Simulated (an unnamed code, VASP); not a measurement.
# Cross-check of Ga14Ge17O55 (amorphous 29Ga2O3-71GeO2 (mol %)) between VASP and the unnamed code, part 2 of 2

Aim: how closely do two programs agree when they are given the same cell, functional and k mesh? The cell is taken from a series of runs on this material, whose earlier steps may have relaxed, scaled, displaced or heated it; both programs get it as it stands.

VASP 6.6.1 and the unnamed code.

So far. Step 2 (VASP: single point, PBE, pair 1): The run ends at a pressure of -0.97 GPa, with forces up to 2.6 eV/Å.

### 4. Side by side

Known differences besides the potentials themselves: fixed occupations in the unnamed code, narrow Gaussian smearing in VASP; the cutoff is 420 eV in the unnamed code and 600 eV in VASP (PREC = Accurate, projectors in real space). Total energies have different zeros and are not compared.

The two programs side by side:

| quantity | unnamed code | VASP | difference |
| --- | --- | --- | --- |
| pressure (GPa) | -0.73 | -0.97 | +0.24 |
| gap on the k mesh (eV) | 1.224 | 1.199 | +0.025 |

Forces on 8 of the 86 atoms, those with the largest forces and the largest differences (eV/Å; atoms numbered as in POSCAR):

| atom | unnamed code x, y, z | VASP x, y, z |
| --- | --- | --- |
| O45 | 2.193, -0.488, -1.106 | 2.132, -0.443, -1.056 |
| O49 | 1.262, 1.232, -1.624 | 1.221, 1.176, -1.579 |
| O51 | 0.769, 1.506, 1.916 | 0.738, 1.478, 1.855 |
| O61 | -1.139, 2.093, 0.765 | -1.096, 2.037, 0.714 |
| O66 | 0.013, -0.052, 2.679 | 0.045, -0.028, 2.589 |
| O77 | -1.619, -1.433, -1.335 | -1.591, -1.389, -1.298 |
| O80 | -0.834, -2.196, 0.716 | -0.806, -2.144, 0.714 |
| O83 | -0.499, 2.141, -0.712 | -0.480, 2.051, -0.682 |

The forces differ by 29 meV/Å r.m.s., which is 3.6 % of the r.m.s. force of 0.804 eV/Å (both taken over all components). A gap on the mesh is an upper bound, since the band edges may lie between its points.

### 5. VASP: single point, PBE, pair 2

With cell and atoms fixed, the geometry can't cause a difference; cores, projectors, grids and the points listed under the comparison can. The cell compared in this pair holds 1383.27 Å³, against 1310.73 Å³ for the pair before.

INCAR

```
SYSTEM = Ga14Ge17O55
PREC = Accurate
ENCUT = 600
EDIFF = 1E-06
NELM = 120
ISMEAR = 0
SIGMA = 0.01
LREAL = Auto
ALGO = Normal
GGA = PE
NBANDS = 440
LORBIT = 11
LWAVE = .FALSE.
LCHARG = .FALSE.
ISIF = 2
LASPH = .TRUE.
GGA_COMPAT = .FALSE.
EFERMI = MIDGAP
NCORE = 2
```

POSCAR

```
Ga14Ge17O55
1.0
   11.1421500000      0.0000000000      0.0000000000
    0.0000000000     11.1421500000      0.0000000000
    0.0000000000      0.0000000000     11.1421500000
Ga Ge O
14 17 55
Direct
    0.9506800000      0.8098600000      0.5109100000
    0.8206300000      0.3933100000      0.8944400000
    0.3197700000      0.8470800000      0.8028600000
    0.8568300000      0.8877600000      0.7476500000
    0.1941900000      0.6378600000      0.9254400000
    0.0699400000      0.9810600000      0.2749200000
    0.9562600000      0.5657400000      0.7348900000
    0.5833300000      0.9084700000      0.7009200000
    0.3042900000      0.8960100000      0.5213900000
    0.7682700000      0.3499400000      0.6052200000
    0.4514600000      0.0857900000      0.3430400000
    0.8489300000      0.0351900000      0.9994100000
    0.8880800000      0.1702200000      0.2734200000
    0.6687000000      0.9834400000      0.2125500000
    0.7411400000      0.4162700000      0.2016000000
    0.7033200000      0.6913300000      0.3511800000
    0.5393100000      0.5612400000      0.5708800000
    0.0437900000      0.8391600000      0.0186400000
    0.7465300000      0.0523900000      0.4871700000
    0.5327500000      0.2246700000      0.0916800000
    0.1782800000      0.2537600000      0.3240100000
    0.0444900000      0.2496400000      0.8537400000
    0.1079300000      0.0318800000      0.6463300000
    0.5536800000      0.8254700000      0.0082500000
    0.3400200000      0.8492800000      0.2330300000
    0.0386400000      0.4726600000      0.4872800000
    0.6743800000      0.6556200000      0.8247700000
    0.0977100000      0.6998100000      0.2826700000
    0.2520000000      0.6254200000      0.6240700000
    0.6653100000      0.1558600000      0.8171500000
    0.2557600000      0.3607300000      0.0494300000
    0.3911100000      0.9197000000      0.3668600000
    0.2118300000      0.9477000000      0.7246700000
    0.2265100000      0.9503900000      0.2052600000
    0.1796300000      0.0209400000      0.5074900000
    0.7078800000      0.8019800000      0.7840600000
    0.0500100000      0.8313700000      0.3594900000
    0.3821000000      0.5603100000      0.5721300000
    0.5692400000      0.0804800000      0.7253000000
    0.1224700000      0.5368400000      0.6103700000
    0.0407000000      0.6169700000      0.8723200000
    0.4733200000      0.8683000000      0.8801600000
    0.1872700000      0.8137800000      0.9566400000
    0.1108100000      0.3459300000      0.4326800000
    0.4295200000      0.8661900000      0.6359700000
    0.6081700000      0.6859700000      0.9623500000
    0.8369100000      0.3283000000      0.2884700000
    0.7759700000      0.0457200000      0.8318900000
    0.0576400000      0.5810500000      0.3747000000
    0.9060000000      0.4547200000      0.5669900000
    0.5750600000      0.6196200000      0.7123600000
    0.7791600000      0.1895900000      0.5478600000
    0.7941400000      0.4174800000      0.0547800000
    0.3181500000      0.1902000000      0.3503600000
    0.2768400000      0.6748700000      0.7708700000
    0.6254200000      0.4327900000      0.5651200000
    0.7867100000      0.5501700000      0.8150700000
    0.6121200000      0.3256400000      0.1807000000
    0.6715200000      0.9207500000      0.0418700000
    0.3954400000      0.2891100000      0.0574000000
    0.8339200000      0.7244900000      0.4247000000
    0.1937600000      0.3345900000      0.1910600000
    0.9372500000      0.1870300000      0.9476400000
    0.4487000000      0.8306600000      0.1254900000
    0.7200100000      0.5583800000      0.2646300000
    0.2580300000      0.5105600000      0.0105400000
    0.7879900000      0.0988200000      0.1561700000
    0.9292300000      0.7233900000      0.6623100000
    0.6094300000      0.1901600000      0.9592800000
    0.5945300000      0.6544600000      0.4589100000
    0.2170600000      0.7525300000      0.5452100000
    0.6199600000      0.0620200000      0.3940400000
    0.7278500000      0.9383100000      0.5886700000
    0.9695400000      0.3786500000      0.8056000000
    0.5176500000      0.0942800000      0.1797700000
    0.0759500000      0.1568200000      0.7325100000
    0.8603600000      0.0297900000      0.3811000000
    0.2525000000      0.7247600000      0.2686000000
    0.1656000000      0.2929100000      0.9397100000
    0.9447500000      0.8811100000      0.9052300000
    0.9765900000      0.9516100000      0.6246900000
    0.9906000000      0.9575700000      0.1128200000
    0.0613000000      0.1516000000      0.2894800000
    0.0498200000      0.7277700000      0.1341800000
    0.6708300000      0.8242900000      0.2761800000
    0.7310000000      0.2930200000      0.7781100000
```

KPOINTS

```
Automatic mesh
0
Gamma
1 1 1
0 0 0
```

The projector-augmented-wave data sets are Ga_d, Ge_d and O (PBE family, release 64).

Command:

```sh
mpirun -np 8 vasp_gam
```

Numbers of over 12 decimals in the logs are rounded to 6 here.

Output:

```text
[... set-up lines as in an earlier step ...]
 entering main loop
       N       E                     dE             d eps       ncg     rms          rms(c)
DAV:   1     0.243243548687E+05    0.24324E+05   -0.28238E+05  1056   0.438E+03
DAV:   2     0.610607403987E+04   -0.18218E+05   -0.16983E+05   880   0.128E+03
DAV:   3     0.509164522452E+03   -0.55969E+04   -0.52678E+04  1080   0.428E+02
DAV:   4    -0.504377964973E+03   -0.10135E+04   -0.98436E+03  1056   0.194E+02
[...]
DAV:  19    -0.517728602032E+03    0.30055E-05   -0.33898E-05  1152   0.219E-02    0.102E-02
DAV:  20    -0.517728599029E+03    0.30030E-05   -0.14097E-05  1176   0.133E-02    0.511E-03
DAV:  21    -0.517728598694E+03    0.33430E-06   -0.34840E-06   816   0.784E-03
   1 F= -.51772860E+03 E0= -.51772860E+03  d E =0.000000E+00
```

From OUTCAR (step 5):

```text
  FREE ENERGIE OF THE ION-ELECTRON SYSTEM (eV)
  ---------------------------------------------------
  free  energy   TOTEN  =      -517.7285986943 eV

  energy  without entropy=     -517.7285986943  energy(sigma->0) =     -517.72859869
```

The run ends at a pressure of -2.96 GPa, with forces up to 3.0 eV/Å.

### 6. The unnamed code: single point, PBE, pair 2

The same cell, functional and mesh now go to the unnamed code, which takes its cutoff from its data sets.

The cell is taken from a series of runs on this material, whose earlier steps may have relaxed, scaled, displaced or heated it; both programs get it as it stands.

input.yaml

```yaml
crystal:
  lattice:
    - [11.14215, 0.0, 0.0]
    - [0.0, 11.14215, 0.0]
    - [0.0, 0.0, 11.14215]
  atoms:
    - { symbol: Ga, position: [0.95068, 0.80986, 0.51091] }
    - { symbol: Ga, position: [0.82063, 0.39331, 0.89444] }
    - { symbol: Ga, position: [0.31977, 0.84708, 0.80286] }
    - { symbol: Ga, position: [0.85683, 0.88776, 0.74765] }
    - { symbol: Ga, position: [0.19419, 0.63786, 0.92544] }
    - { symbol: Ga, position: [0.06994, 0.98106, 0.27492] }
    - { symbol: Ga, position: [0.95626, 0.56574, 0.73489] }
    - { symbol: Ga, position: [0.58333, 0.90847, 0.70092] }
    - { symbol: Ga, position: [0.30429, 0.89601, 0.52139] }
    - { symbol: Ga, position: [0.76827, 0.34994, 0.60522] }
    - { symbol: Ga, position: [0.45146, 0.08579, 0.34304] }
    - { symbol: Ga, position: [0.84893, 0.03519, 0.99941] }
    - { symbol: Ga, position: [0.88808, 0.17022, 0.27342] }
    - { symbol: Ga, position: [0.6687, 0.98344, 0.21255] }
    - { symbol: Ge, position: [0.74114, 0.41627, 0.2016] }
    - { symbol: Ge, position: [0.70332, 0.69133, 0.35118] }
    - { symbol: Ge, position: [0.53931, 0.56124, 0.57088] }
    - { symbol: Ge, position: [0.04379, 0.83916, 0.01864] }
    - { symbol: Ge, position: [0.74653, 0.05239, 0.48717] }
    - { symbol: Ge, position: [0.53275, 0.22467, 0.09168] }
    - { symbol: Ge, position: [0.17828, 0.25376, 0.32401] }
    - { symbol: Ge, position: [0.04449, 0.24964, 0.85374] }
    - { symbol: Ge, position: [0.10793, 0.03188, 0.64633] }
    - { symbol: Ge, position: [0.55368, 0.82547, 0.00825] }
    - { symbol: Ge, position: [0.34002, 0.84928, 0.23303] }
    - { symbol: Ge, position: [0.03864, 0.47266, 0.48728] }
    - { symbol: Ge, position: [0.67438, 0.65562, 0.82477] }
    - { symbol: Ge, position: [0.09771, 0.69981, 0.28267] }
    - { symbol: Ge, position: [0.252, 0.62542, 0.62407] }
    - { symbol: Ge, position: [0.66531, 0.15586, 0.81715] }
    - { symbol: Ge, position: [0.25576, 0.36073, 0.04943] }
    - { symbol: O, position: [0.39111, 0.9197, 0.36686] }
    - { symbol: O, position: [0.21183, 0.9477, 0.72467] }
    - { symbol: O, position: [0.22651, 0.95039, 0.20526] }
    - { symbol: O, position: [0.17963, 0.02094, 0.50749] }
    - { symbol: O, position: [0.70788, 0.80198, 0.78406] }
    - { symbol: O, position: [0.05001, 0.83137, 0.35949] }
    - { symbol: O, position: [0.3821, 0.56031, 0.57213] }
    - { symbol: O, position: [0.56924, 0.08048, 0.7253] }
    - { symbol: O, position: [0.12247, 0.53684, 0.61037] }
    - { symbol: O, position: [0.0407, 0.61697, 0.87232] }
    - { symbol: O, position: [0.47332, 0.8683, 0.88016] }
    - { symbol: O, position: [0.18727, 0.81378, 0.95664] }
    - { symbol: O, position: [0.11081, 0.34593, 0.43268] }
    - { symbol: O, position: [0.42952, 0.86619, 0.63597] }
    - { symbol: O, position: [0.60817, 0.68597, 0.96235] }
    - { symbol: O, position: [0.83691, 0.3283, 0.28847] }
    - { symbol: O, position: [0.77597, 0.04572, 0.83189] }
    - { symbol: O, position: [0.05764, 0.58105, 0.3747] }
    - { symbol: O, position: [0.906, 0.45472, 0.56699] }
    - { symbol: O, position: [0.57506, 0.61962, 0.71236] }
    - { symbol: O, position: [0.77916, 0.18959, 0.54786] }
    - { symbol: O, position: [0.79414, 0.41748, 0.05478] }
    - { symbol: O, position: [0.31815, 0.1902, 0.35036] }
    - { symbol: O, position: [0.27684, 0.67487, 0.77087] }
    - { symbol: O, position: [0.62542, 0.43279, 0.56512] }
    - { symbol: O, position: [0.78671, 0.55017, 0.81507] }
    - { symbol: O, position: [0.61212, 0.32564, 0.1807] }
    - { symbol: O, position: [0.67152, 0.92075, 0.04187] }
    - { symbol: O, position: [0.39544, 0.28911, 0.0574] }
    - { symbol: O, position: [0.83392, 0.72449, 0.4247] }
    - { symbol: O, position: [0.19376, 0.33459, 0.19106] }
    - { symbol: O, position: [0.93725, 0.18703, 0.94764] }
    - { symbol: O, position: [0.4487, 0.83066, 0.12549] }
    - { symbol: O, position: [0.72001, 0.55838, 0.26463] }
    - { symbol: O, position: [0.25803, 0.51056, 0.01054] }
    - { symbol: O, position: [0.78799, 0.09882, 0.15617] }
    - { symbol: O, position: [0.92923, 0.72339, 0.66231] }
    - { symbol: O, position: [0.60943, 0.19016, 0.95928] }
    - { symbol: O, position: [0.59453, 0.65446, 0.45891] }
    - { symbol: O, position: [0.21706, 0.75253, 0.54521] }
    - { symbol: O, position: [0.61996, 0.06202, 0.39404] }
    - { symbol: O, position: [0.72785, 0.93831, 0.58867] }
    - { symbol: O, position: [0.96954, 0.37865, 0.8056] }
    - { symbol: O, position: [0.51765, 0.09428, 0.17977] }
    - { symbol: O, position: [0.07595, 0.15682, 0.73251] }
    - { symbol: O, position: [0.86036, 0.02979, 0.3811] }
    - { symbol: O, position: [0.2525, 0.72476, 0.2686] }
    - { symbol: O, position: [0.1656, 0.29291, 0.93971] }
    - { symbol: O, position: [0.94475, 0.88111, 0.90523] }
    - { symbol: O, position: [0.97659, 0.95161, 0.62469] }
    - { symbol: O, position: [0.9906, 0.95757, 0.11282] }
    - { symbol: O, position: [0.0613, 0.1516, 0.28948] }
    - { symbol: O, position: [0.04982, 0.72777, 0.13418] }
    - { symbol: O, position: [0.67083, 0.82429, 0.27618] }
    - { symbol: O, position: [0.731, 0.29302, 0.77811] }
kpoints:
  mp_grid: { grid: [1, 1, 1] }
hamiltonian:
  xc: pbe
scf:
  occupations: { method: fixed }
output:
  forces: true
  stress: true
  populations: true
  dos:
    method: { smearing: { sigma: 0.08 } }
    de: 0.1
    projected: { site_lists: { Ga: [Ga], Ge: [Ge], O: [O] } }
  eigenvalues: true
  write_density: true
  write_potential: true
  volumetric_format: npy
```

Command:

```sh
dft run input.yaml --threads 8 --pin off --max-ram 15872MiB --backend cpu --events-out ev --progress --plain --runs-dir out
```

Output:

```text
[...]
Crystal: 86 atoms, lattice volume = 1383.270 Å³
Basis set: ecut = 420 eV, 27081 PW (Γ), exchange–correlation on 150×150×150 points (8 copies of the dense FFT grid, shifted against one another)
Bands: 461, of which v1, the nominal top of the filled ones, is band 375 counted from 1 (374 counted from 0)
Symmetry: 1 space group operations
[...]
k-points: 1
[...]
P = ⅓ Tr σ = -2.6792 GPa (-26.792 kbar)
--- Band table (eV) ---
  k-point 0: bands = [... 371 lower, 3.0629, 3.0840, 3.2777, 3.5019, 4.2851, 5.8494, 6.0804, 6.1951, ... 82 higher]
--- Löwdin populations: 86 sites ---
  site symbol       q [e]
     0     Ga     11.9623
     1     Ga     11.9180
     2     Ga     11.9101
     3     Ga     11.9553
     4     Ga     11.9225
     5     Ga     11.9455
     6     Ga     11.9979
     7     Ga     11.9378
[...]
82      O      6.6554
    83      O      6.7418
    84      O      6.7396
    85      O      6.6724
  spilling = 0.004420 (of n_electrons = 750.000000)
```

The job ended after 15 s (8 threads of Arm Neoverse V2, shared host; peak memory 2.1 GiB).

### 7. Differences

Both answers:

| quantity | unnamed code | VASP | difference |
| --- | --- | --- | --- |
| pressure (GPa) | -2.68 | -2.96 | +0.28 |
| gap on the k mesh (eV) | 0.783 | 0.746 | +0.038 |

Forces on 8 of the 86 atoms, those with the largest forces and the largest differences (eV/Å; atoms numbered as in POSCAR):

| atom | unnamed code x, y, z | VASP x, y, z |
| --- | --- | --- |
| O36 | 0.627, 2.748, -1.091 | 0.608, 2.670, -1.063 |
| O48 | 2.030, -1.833, 1.343 | 1.993, -1.801, 1.308 |
| O52 | 0.442, 2.628, 1.045 | 0.432, 2.540, 1.011 |
| O57 | 2.023, -1.638, 0.040 | 1.950, -1.579, 0.043 |
| O61 | 1.881, 0.258, 0.937 | 1.803, 0.230, 0.889 |
| O72 | -2.365, 0.044, -2.007 | -2.309, 0.040, -1.973 |
| O73 | -0.178, -1.775, 1.735 | -0.148, -1.734, 1.685 |
| O81 | -2.502, -1.382, -0.301 | -2.432, -1.319, -0.295 |

The forces differ by 29 meV/Å r.m.s., which is 3.1 % of the r.m.s. force of 0.948 eV/Å (both taken over all components). A gap on the mesh is an upper bound, since the band edges may lie between its points.

### 8. Summary of results

```json
{
 "r.m.s. force difference (single point, PBE, pair 1)": "3.6 % of the r.m.s. force",
 "r.m.s. force difference (single point, PBE, pair 2)": "3.1 % of the r.m.s. force"
}
```

In words: The r.m.s. force difference is 3.6 % of the r.m.s. force (single point, PBE, pair 1), beyond the 3 % picked in this series as the mark of a large difference. What causes the difference of the single point, PBE, pair 1 pair stays open here. What causes the difference of the single point, PBE, pair 2 pair stays open here. How closely two codes agree says nothing of how well the functional describes the real material.

[Lines on the potential files, build, host, timing and source positions are cut from VASP's logs without a mark.]

[Logs are printed without paths, hosts, clocks, repeated set-up lines and the standing remarks that a program may print on its own settings, such as how far it seeks lower states.]

[Hosts, paths, dates, database ids (printed as entryN), source tags and the programs' standing remarks are cut or masked in the printed files.]

[VASP runs that did not converge can be left out without a line of their own.]
